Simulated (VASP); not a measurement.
# BaLaCo2O6 (P4/mmm) in VASP: single point with PBEsol

Aim: the single point of BaLaCo2O6 with PBEsol.

Program: VASP 6.6.1. These are calculated values, not measurements. Logs are shortened: lines on timing, memory, paths and dates and some standing lists are left out, and cuts for length are marked.

**1. The cell of the first run**

Symmetry: P4/mmm, No. 123, tetragonal system. The conventional cell has a = 5.436 Å, b = 5.436 Å, c = 3.732 Å, α = 90.00°, β = 90.00°, γ = 90.00°. Ba (site symmetry 4/mmm) has 12 O at 2.72 to 2.77 Å and 8 Co at 3.30 Å and 2 Ba at 3.73 Å and 4 La at 3.84 Å within 3.9 Å. Within 3.4 Å of La (site symmetry 4/mmm) lie 12 O at 2.59 to 2.72 Å and 8 Co at 3.30 Å. Within 2.5 Å of Co (site symmetry mmm) lie 6 O at 1.87 to 1.93 Å. O (site symmetry mmm) has 2 Co at 1.87 Å within 2.5 Å. Within 2.9 Å of O (site symmetry m2m) lie 2 Co at 1.93 Å and 8 O at 2.54 to 2.90 Å and 2 La at 2.59 Å and 2 Ba at 2.77 Å.

**2. Single point, PBEsol**

INCAR reads:

```
SYSTEM = BaLaCo2O6
PREC = Accurate ; ENCUT = 700
EDIFF = 1E-6 ; ISMEAR = 0
SIGMA = 0.1 ; LREAL = Auto
LASPH = .TRUE. ; NELM = 200
ALGO = Normal ; ISIF = 2
LWAVE = .FALSE. ; LCHARG = .TRUE.
GGA = PS ; LELF = .TRUE.
LVHAR = .TRUE. ; NBANDS = 107
GGA_COMPAT = .FALSE. ; LMAXMIX = 6
```

KPOINTS reads:

```
regular mesh
0
G
  4 4 4
  0 0 0
```

POSCAR reads:

```
BaLaCo2O6
1.0
   -3.8438216872      3.8438216872      3.7316992981
    3.8438216872     -3.8438216872      3.7316992981
    3.8438216872      3.8438216872     -3.7316992981
Ba La Co O
2 2 4 12
Direct
    0.0000000000      0.0000000000      0.0000000000
    0.5000000000      0.5000000000      0.0000000000
    0.5000000000      0.0000000000      0.5000000000
    0.0000000000      0.5000000000      0.5000000000
    0.5000000000      0.5000000000      0.5000000000
    0.0000000000      0.0000000000      0.5000000000
    0.0000000000      0.5000000000      0.0000000000
    0.5000000000      0.0000000000      0.0000000000
    0.2500000000      0.2500000000      0.5000000000
    0.7500000000      0.7500000000      0.5000000000
    0.7500000000      0.2500000000      0.0000000000
    0.2500000000      0.7500000000      0.0000000000
    0.5165436017      0.2500000000      0.2665436017
    0.0165436017      0.7500000000      0.2665436017
   -0.0165436017      0.2500000000      0.7334563983
    0.4834563983      0.7500000000      0.7334563983
    0.2500000000      0.5165436017      0.2665436017
    0.7500000000      0.0165436017      0.2665436017
    0.7500000000      0.4834563983      0.7334563983
    0.2500000000     -0.0165436017      0.7334563983
```

Potentials or basis: VASP PAW PBE potentials, release 64 (Ba_sv, La, Co_sv, O).

Command:

```
cat potpaw_PBE.64/Ba_sv/POTCAR potpaw_PBE.64/La/POTCAR potpaw_PBE.64/Co_sv/POTCAR potpaw_PBE.64/O/POTCAR > POTCAR
mpirun -np 1 vasp_std > vasp.out
```

OUTCAR:

```text
SYSTEM = BaLaCo2O6
   PREC = Accurate
   ENCUT = 700
   EDIFF = 1E-6
   ISMEAR = 0
   LREAL = Auto
   LASPH = .TRUE.
   NELM = 200
   ISIF = 2
   GGA = PS

 ion  position               nearest neighbor table
   1  0.000  0.000  0.000-   9 2.72  11 2.72  12 2.72  10 2.72  13 2.77  17 2.77  19 2.77  16 2.77
                            20 2.77  14 2.77  15 2.77  18 2.77   7 3.30   6 3.30   8 3.30   7 3.30
   2  0.500  0.500  0.000-  10 2.72  11 2.72  12 2.72   9 2.72  14 2.77  18 2.77  20 2.77  15 2.77
                            19 2.77  13 2.77  16 2.77  17 2.77   7 3.30   5 3.30   8 3.30   8 3.30
   3  0.500  0.000  0.500-  13 2.59  14 2.59  15 2.59  16 2.59  17 2.59  18 2.59  19 2.59  20 2.59
                            11 2.72   9 2.72  10 2.72  12 2.72   1 3.84   2 3.84   2 3.84   1 3.84
   4  0.000  0.500  0.500-  13 2.59  14 2.59  15 2.59  16 2.59  17 2.59  18 2.59  19 2.59  20 2.59
                            12 2.72   9 2.72  10 2.72  11 2.72   1 3.84   2 3.84   1 3.84   2 3.84
   5  0.500  0.500  0.500-   9 1.87  10 1.87  13 1.93  16 1.93  17 1.93  19 1.93   1 3.30   2 3.30
                             2 3.30   1 3.30
   6  0.000  0.000  0.500-   9 1.87  10 1.87  14 1.93  15 1.93  18 1.93  20 1.93   1 3.30   2 3.30
                             1 3.30   2 3.30
   7  0.000  0.500  0.000-  11 1.87  12 1.87  14 1.93  15 1.93  17 1.93  19 1.93   1 3.30   2 3.30
                             1 3.30   2 3.30
   8  0.500  0.000  0.000-  11 1.87  12 1.87  13 1.93  16 1.93  18 1.93  20 1.93   1 3.30   2 3.30
                             2 3.30   1 3.30
   9  0.250  0.250  0.500-   5 1.87   6 1.87   4 2.72   2 2.72   3 2.72   1 2.72
  10  0.750  0.750  0.500-   5 1.87   6 1.87   4 2.72   1 2.72   3 2.72   2 2.72
  11  0.750  0.250  0.000-   7 1.87   8 1.87   4 2.72   1 2.72   2 2.72   3 2.72
  12  0.250  0.750  0.000-   7 1.87   8 1.87   3 2.72   1 2.72   2 2.72   4 2.72
  13  0.517  0.250  0.267-   5 1.93   8 1.93   3 2.59   4 2.59   1 2.77   2 2.77
  14  0.017  0.750  0.267-   6 1.93   7 1.93   3 2.59   4 2.59   2 2.77   1 2.77
  15  0.983  0.250  0.733-   6 1.93   7 1.93   3 2.59   4 2.59   2 2.77   1 2.77
  16  0.483  0.750  0.733-   5 1.93   8 1.93   3 2.59   4 2.59   1 2.77   2 2.77
  17  0.250  0.517  0.267-   5 1.93   7 1.93   3 2.59   4 2.59   1 2.77   2 2.77
  18  0.750  0.017  0.267-   6 1.93   8 1.93   3 2.59   4 2.59   2 2.77   1 2.77
  19  0.750  0.483  0.733-   5 1.93   7 1.93   3 2.59   4 2.59   1 2.77   2 2.77
  20  0.250  0.983  0.733-   6 1.93   8 1.93   3 2.59   4 2.59   2 2.77   1 2.77

  LATTYP: Found a body centered tetragonal cell.
 ALAT       =     7.6876433744
 C/A-ratio  =     0.9708304916

  Lattice vectors:

 A1 = (  -3.8438216872,   3.8438216872,   3.7316992981)
 A2 = (   3.8438216872,  -3.8438216872,   3.7316992981)
 A3 = (   3.8438216872,   3.8438216872,  -3.7316992981)

Analysis of symmetry for initial positions (statically):
=====================================================================
 Subroutine PRICEL returns following result:

  LATTYP: Found a simple tetragonal cell.
 ALAT       =     5.4359847614
 C/A-ratio  =     0.6864808240

  Lattice vectors:

 A1 = (   3.8438216872,  -3.8438216872,   0.0000000000)
 A2 = (   3.8438216872,   3.8438216872,   0.0000000000)
 A3 = (   0.0000000000,   0.0000000000,   3.7316992981)

   2 primitive cells build up your supercell.

 Routine SETGRP: Setting up the symmetry group for a
 body centered tetragonal supercell.

 Subroutine GETGRP returns: Found 16 space group operations
 (whereof 16 operations were pure point group operations)
 out of a pool of 16 trial point group operations.

The static configuration has the point symmetry D_4h.

Analysis of symmetry for dynamics (positions and initial velocities):
=====================================================================
 Subroutine PRICEL returns following result:

  LATTYP: Found a simple tetragonal cell.
 ALAT       =     5.4359847614
 C/A-ratio  =     0.6864808240

  Lattice vectors:

 A1 = (   3.8438216872,  -3.8438216872,   0.0000000000)
 A2 = (   3.8438216872,   3.8438216872,   0.0000000000)
 A3 = (   0.0000000000,   0.0000000000,   3.7316992981)

   2 primitive cells build up your supercell.

 Routine SETGRP: Setting up the symmetry group for a
 body centered tetragonal supercell.

 Subroutine GETGRP returns: Found 16 space group operations
 (whereof 16 operations were pure point group operations)
 out of a pool of 16 trial point group operations.

The dynamic configuration has the point symmetry D_4h.

 Subroutine INISYM returns: Found 16 space group operations
 (whereof 16 operations are pure point group operations),
 and found     2 'primitive' translations

----------------------------------------------------------------------------------------

                                     Primitive cell

  volume of cell :     110.2715

  direct lattice vectors                    reciprocal lattice vectors
     3.843821687 -3.843821687  0.000000000     0.130078875 -0.130078875  0.000000000
     3.843821687  3.843821687  0.000000000     0.130078875  0.130078875  0.000000000
     0.000000000  0.000000000  3.731699298     0.000000000  0.000000000  0.267974432

  length of vectors
     5.435984761  5.435984761  3.731699298     0.183959309  0.183959309  0.267974432

  position of ions in fractional coordinates (direct lattice)
     0.000000000  0.000000000  0.000000000
     0.500000000  0.500000000  0.000000000
     0.000000000  0.500000000  0.500000000
     0.500000000  0.000000000  0.500000000
     0.000000000  0.500000000  0.000000000
     0.500000000  0.000000000  0.000000000
     0.733456398  0.266543602  0.500000000
     0.266543602  0.733456398  0.500000000
     0.266543602  0.266543602  0.500000000
     0.733456398  0.733456398  0.500000000

  ion indices of the primitive-cell ions
   primitive index   ion index
                 1           1
                 2           3
                 3           6
                 4           7
                 5           9
                 6          11
                 7          14
                 8          15
                 9          18
                10          20

----------------------------------------------------------------------------------------

 KPOINTS: regular mesh

Automatic generation of k-mesh.
 Grid dimensions read from file:
 generate k-points for:    4    4    4

 Generating k-lattice:

  Cartesian coordinates                     Fractional coordinates (reciprocal lattice)
     0.000000000  0.032519719  0.033496804     0.250000000  0.000000000  0.000000000
     0.032519719  0.000000000  0.033496804     0.000000000  0.250000000  0.000000000
     0.032519719  0.032519719  0.000000000     0.000000000  0.000000000  0.250000000

  Length of vectors
     0.046685843  0.046685843  0.045989827

  Shift w.r.t. Gamma in fractional coordinates (k-lattice)
     0.000000000  0.000000000  0.000000000

 Subroutine IBZKPT returns following result:
 ===========================================

 Found     13 irreducible k-points:

 Following reciprocal coordinates:
            Coordinates               Weight
  0.000000  0.000000  0.000000      1.000000
  0.250000 -0.000000  0.000000      8.000000
  0.500000 -0.000000  0.000000      4.000000
  0.250000  0.250000  0.000000      8.000000
  0.500000  0.250000  0.000000     16.000000
 -0.250000  0.250000  0.000000      4.000000
  0.500000  0.500000  0.000000      2.000000
  0.250000  0.250000  0.250000      2.000000
 -0.250000  0.250000  0.250000      4.000000
  0.500000  0.500000  0.250000      4.000000
 -0.250000  0.500000  0.250000      8.000000
 -0.250000 -0.250000  0.250000      2.000000
  0.500000  0.500000  0.500000      1.000000
   k-points           NKPTS =     13   k-points in BZ     NKDIM =     13   number of bands    NBANDS=    107
   number of dos      NEDOS =    301   number of ions     NIONS =     20
   total plane-waves  NPLWV = 216000
   dimension x,y,z NGX =    60 NGY =   60 NGZ =   60
   dimension x,y,z NGXF=   120 NGYF=  120 NGZF=  120
   ions per type =               2   2   4  12
   NGX,Y,Z   is equivalent  to a cutoff of  15.13, 15.13, 15.13 a.u.
   NGXF,Y,Z  is equivalent  to a cutoff of  30.26, 30.26, 30.26 a.u.
 SYSTEM =  BaLaCo2O6
   PREC   = accura    normal or accurate (medium, high low for compatibility)
   ISTART =      0    job   : 0-new  1-cont  2-samecut
   ICHARG =      2    charge: 1-file 2-atom 10-const
   ISPIN  =      1    spin polarized calculation?
   LNONCOLLINEAR =      F non collinear calculations
   LSORBIT =      F    spin-orbit coupling
   LASPH  =      T    aspherical Exc in radial PAW
   ENCUT  =  700.0 eV  51.45 Ry    7.17 a.u.  14.22 14.22 14.22*2*pi/ulx,y,z
   NELM   =    200;   NELMIN=  2; NELMDL= -5     # of ELM steps
   EDIFF  = 0.1E-05   stopping-criterion for ELM
   LREAL  =      T    real-space projection
   EDIFFG = 0.1E-04   stopping-criterion for IOM
   NSW    =      0    number of steps for IOM
   IBRION =     -1    ionic relax: 0-MD 1-quasi-New 2-CG
   NFREE  =      0    steps in history (QN), initial steepest desc. (CG)
   ISIF   =      2    stress and relaxation
   ISYM   =      2    0-nonsym 1-usesym 2-fastsym
   POTIM  = 0.5000    time-step for ionic-motion
   TEBEG  =    0.0;   TEEND  =   0.0 temperature during run
   PSTRESS=    0.0 pullay stress
   NELECT =     182.0000    total number of electrons
   NUPDOWN=      -1.0000    fix difference up-down
   EMIN   =  10.00;   EMAX   =-10.00  energy-range for DOS
   EFERMI =   0.00;   METHOD = LEGACY
   ISMEAR =     0;   SIGMA  =   0.10  broadening in eV -4-tet -1-fermi 0-gaus
   EFERMI_NEDOS =   21; number of points for ismear=-14 and -15
   IALGO  =     38    algorithm
   IMIX   =      4    mixing-type and parameters
     AMIX     =   0.40;   BMIX     =  1.00
     AMIX_MAG =   1.60;   BMIX_MAG =  1.00
  volume/ion in A,a.u.               =      11.03        74.41
  Fermi-wavevector in a.u.,A,eV,Ry     =   1.535563  2.901793 32.081902  2.357953
  Thomas-Fermi vector in A             =   2.642334
   LORBIT       =      0    0 simple, 1 ext, 2 COOP (PROOUT), +10 PAW based schemes
   GGA     = PS    functional components
   LHFCALC =     F    Hartree Fock is set to
   AEXX    =    0.0000 exact exchange contribution
   IVDW    =     0    specifies the selected vdW correction
   LEPSILON=     F    determine dielectric tensor
   LRPA    =     F    only Hartree local field effects (RPA)
 non-spin polarized calculation
 Gauss-broadening in eV      SIGMA  =   0.10
  energy-cutoff  :      700.00
  volume of cell :      220.54
 maximum number of plane-waves:      9295
 NGX is ok and might be reduce to    60
   NGX = 29   NGY = 29   NGZ = 29

 number of electron     182.0000044 magnetization

 Free energy of the ion-electron system (eV)
  ---------------------------------------------------
  ext. energy  EPLUGINS =         0.00000000
  ---------------------------------------------------
  free energy    TOTEN  =      -148.69226710 eV

  energy without entropy =     -148.57089066  energy(sigma->0) =     -148.63157888

 E-fermi :   6.9710     XC(G=0): -12.3831

 val. band max:        6.9693568778   @ k =  -0.2500   0.2500   0.0000
 cond. band min:       6.9740254478   @ k =   0.5000   0.5000   0.2500
 fundamental gap:      0.0046685700
 Fermi energy:         6.9710233220

 k-point     1 :       0.0000    0.0000    0.0000
  band No.  band energies     occupation
      1     -88.3382      2.00000
      2     -88.3382      2.00000
      3     -88.3382      2.00000
      4     -88.3382      2.00000
      5     -51.8548      2.00000
      6     -51.8548      2.00000
[... 1367 lines left out ...]
    102      11.4640      0.00000
    103      11.4641      0.00000
 [bands above 103 left out]

------------------------ aborting loop because EDIFF is reached ----------------------------------------

  FORCE on cell =-STRESS in cart. coord.  units (eV):
  Direction    XX          YY          ZZ          XY          YZ          ZX
  --------------------------------------------------------------------------------------
  -------------------------------------------------------------------------------------
  Total        1.0197135      1.0197135      0.6851024      0.0000000     -0.0000000      0.0000000
  in kB        7.4079094      7.4079094      4.9770608      0.0000000     -0.0000000      0.0000000
  external PRESSURE =       6.5976265 kB  Pullay stress =       0.0000000 kB

 VOLUME and BASIS-vectors are now :
 -----------------------------------------------------------------------------
  energy-cutoff  :      700.00
  volume of cell :      220.54
      direct lattice vectors                 reciprocal lattice vectors
    -3.843821687  3.843821687  3.731699298     0.000000000  0.130078875  0.133987216
     3.843821687 -3.843821687  3.731699298     0.130078875  0.000000000  0.133987216
     3.843821687  3.843821687 -3.731699298     0.130078875  0.130078875  0.000000000

 POSITION                                       TOTAL-FORCE (eV/Angst)
 -----------------------------------------------------------------------------------
      0.00000      0.00000      0.00000         0.000000     -0.000000      0.000000
      0.00000      0.00000      3.73170         0.000000     -0.000000     -0.000000
      0.00000      3.84382      0.00000         0.000000     -0.000000     -0.000000
      3.84382      0.00000      0.00000         0.000000     -0.000000     -0.000000
      1.92191      1.92191      1.86585         0.000000     -0.000000      0.000000
      1.92191      1.92191     -1.86585         0.000000     -0.000000      0.000000
[... 12 lines left out ...]
      1.79473      3.84382      1.86585        -0.077945     -0.000000     -0.000000
      5.63855      0.00000      1.86585        -0.077945     -0.000000     -0.000000
 -----------------------------------------------------------------------------------
    total drift:                               -0.000000      0.000000      0.000000

  FREE ENERGIE OF THE ION-ELECTRON SYSTEM (eV)
  ---------------------------------------------------
  free  energy   TOTEN  =      -148.6922671031 eV

  energy  without entropy=     -148.5708906645  energy(sigma->0) =     -148.63157888
```

It took 60 min on 1 thread of Intel Xeon Platinum 8259CL at 2.50GHz (Skylake/Cascade Lake), shared host; peak memory 0.71 GiB.

Results:

| Item | Value |
| --- | --- |
| Free energy | -148.6923 eV |
| Pressure | 0.7 GPa |
| Largest force | 0.078 eV/Å |
| Band gap on the k mesh | zero (bands 91 and 92 overlap by 0.42 eV) |

Forces in eV/Å, atoms in the order of the input:
```
Ba   0.000  0.000  0.000
Ba   0.000  0.000  0.000
La   0.000  0.000  0.000
La   0.000  0.000  0.000
Co   0.000  0.000  0.000
Co   0.000  0.000  0.000
Co   0.000  0.000  0.000
Co   0.000  0.000  0.000
O    0.000  0.000  0.000
O    0.000  0.000  0.000
O    0.000  0.000  0.000
O    0.000  0.000  0.000
O    0.000  0.078  0.000
O    0.000  0.078  0.000
O    0.000 -0.078  0.000
O    0.000 -0.078  0.000
O    0.078  0.000  0.000
O    0.078  0.000  0.000
O   -0.078  0.000  0.000
O   -0.078  0.000  0.000
```

Caveat: the PAW data sets were made with another functional, which shifts forces and pressure a little; spin-orbit coupling is left out, which moves the levels of the heavy elements; the run has no spin polarisation; semilocal functionals often make such compounds metallic where correlation or magnetic order opens a gap, which also shifts bond lengths.
